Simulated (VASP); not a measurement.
H on the O site with six La neighbours (the other, inequivalent O site has four) in a 90-atom supercell of La$_{2}$O$_{3}$ (space group P-3m1). Computed with PBE GGA, VASP's PBE PAW potentials (set 64) (plane waves; VASP). Run with PREC = Normal, LREAL = Auto, EDIFF = 1E-5, 400 eV cut-off, 1×1×1 Γ-centred mesh, Gaussian smearing of 0.050 eV, potentials La O H.

The supercell is sampled at Γ alone, which is coarse: total energies, pressure and levels can be off, energies of defects by several tenths of an eV. The neutral cell ran with spin polarisation, the +1 cell without.

The cell is small, and no image-charge or alignment corrections are applied, so charged states are rough. Cells without a magnetic element ran without spin where the electron count is even or the host is a metal, so triplet states are missed.

```json
[
 {"charge q": "+1", "E(defect, q) − E(host) (eV)": "-2.474"},
 {"charge q": "0", "E(defect, q) − E(host) (eV)": "7.096"}
]
```

In the host supercell the valence-band maximum lies at 5.787 eV and the gap is 3.92 eV.

### Question
With the elements' solids or diatomic molecules as reservoirs (μ(H) = -3.380 eV, μ(O) = -4.944 eV), what is the formation energy of the neutral defect?

### Answer
E_f = 7.096 − (-3.380) + (-4.944) = 5.53 eV. (PBE overbinds O₂, which shifts this value.)

### Question
Which of these charge states are stable as the Fermi level moves from the valence to the conduction band, and where are the transition levels above the valence-band maximum?

### Answer
With E_f(q) = E(q) − E(host) + q(E_VBM + E_F) + const, the lowest state runs +1 → 0, with ε(+1/0) = 3.78 eV. This is so close to the conduction-band edge (3.92 eV) that, with errors of several tenths of an eV, the run can't tell a shallow donor from a deep level. Negative states are not part of this set.

Runs of the series that failed, ran out of time, didn't relax or are held back are left out.

In the neutral cell the total moment is imposed (NUPDOWN = 1, one unpaired electron).
